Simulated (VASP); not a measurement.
A convergence study with VASP on AlB2 (AlB2 type): a few settings are varied, all else stays as given below, so the limit is that of these other settings.

```yaml
crystal:
  lattice:
    - [1.50500, -2.60674, 0.00000]
    - [1.50500, 2.60674, 0.00000]
    - [0.00000, 0.00000, 3.26000]
  atoms:
    - { symbol: Al, position: [0.00000, 0.00000, 0.00000] }
    - { symbol: B, position: [0.33333, 0.66667, 0.50000] }
    - { symbol: B, position: [0.66667, 0.33333, 0.50000] }
```

Method: PBE GGA, VASP's PBE PAW potentials (set 64) (plane waves; VASP). The last row used: 700 eV cut-off, 19×19×16 Γ-centred mesh, second-order Methfessel-Paxton smearing of 0.40 eV, potentials Al B.

```tsv
setting	E extrapolated to zero smearing (eV/atom)	pressure (GPa)	irreducible k-points
ISMEAR = -1, SIGMA = 0.01, 6×6×5 mesh	-5.7607	0.87	21
ISMEAR = -1, SIGMA = 0.2, 6×6×5 mesh	-5.7607	0.59	21
ISMEAR = 0, SIGMA = 0.01, 6×6×5 mesh	-5.7607	0.87	21
ISMEAR = 0, SIGMA = 0.2, 6×6×5 mesh	-5.7608	0.76	21
ISMEAR = 1, SIGMA = 0.01, 6×6×5 mesh	-5.7607	0.87	21
ISMEAR = 1, SIGMA = 0.2, 6×6×5 mesh	-5.7608	0.89	21
ISMEAR = 2, SIGMA = 0.01, 6×6×5 mesh	-5.7607	0.87	21
ISMEAR = 2, SIGMA = 0.2, 6×6×5 mesh	-5.7608	0.91	21
ISMEAR = -1, SIGMA = 0.05, 13×13×11 mesh	-5.7621	0.92	126
ISMEAR = -1, SIGMA = 0.2, 13×13×11 mesh	-5.7623	1.02	126
ISMEAR = 0, SIGMA = 0.05, 13×13×11 mesh	-5.7620	0.84	126
ISMEAR = 0, SIGMA = 0.2, 13×13×11 mesh	-5.7622	0.95	126
ISMEAR = 1, SIGMA = 0.05, 13×13×11 mesh	-5.7620	0.81	126
ISMEAR = 1, SIGMA = 0.2, 13×13×11 mesh	-5.7621	0.93	126
ISMEAR = 2, SIGMA = 0.05, 13×13×11 mesh	-5.7620	0.81	126
ISMEAR = 2, SIGMA = 0.2, 13×13×11 mesh	-5.7621	0.92	126
ISMEAR = -1, SIGMA = 0.05, 19×19×16 mesh	-5.7620	0.81	360
ISMEAR = -1, SIGMA = 0.4, 19×19×16 mesh	-5.7602	1.44	360
ISMEAR = 0, SIGMA = 0.05, 19×19×16 mesh	-5.7619	0.77	360
ISMEAR = 0, SIGMA = 0.4, 19×19×16 mesh	-5.7620	0.93	360
ISMEAR = 1, SIGMA = 0.05, 19×19×16 mesh	-5.7619	0.76	360
ISMEAR = 1, SIGMA = 0.4, 19×19×16 mesh	-5.7620	0.86	360
ISMEAR = 2, SIGMA = 0.05, 19×19×16 mesh	-5.7619	0.76	360
ISMEAR = 2, SIGMA = 0.4, 19×19×16 mesh	-5.7620	0.86	360
```

With Fermi–Dirac smearing (ISMEAR = -1), widening SIGMA to 0.2 lowers the pressure from 0.87 to 0.59 GPa on the 6×6×5 mesh but raises it from 0.92 to 1.02 GPa on the 13×13×11 mesh. The drop is an artefact of the coarse mesh.

 

Left out are rungs that failed or repeat a setting and relaxations that didn't move; long series are thinned to 24 rows.

The compound is AlB2 in the AlB2 type structure. The cell was not relaxed at this level. The electron count is odd and the run is not spin-polarised, which forces a metal.
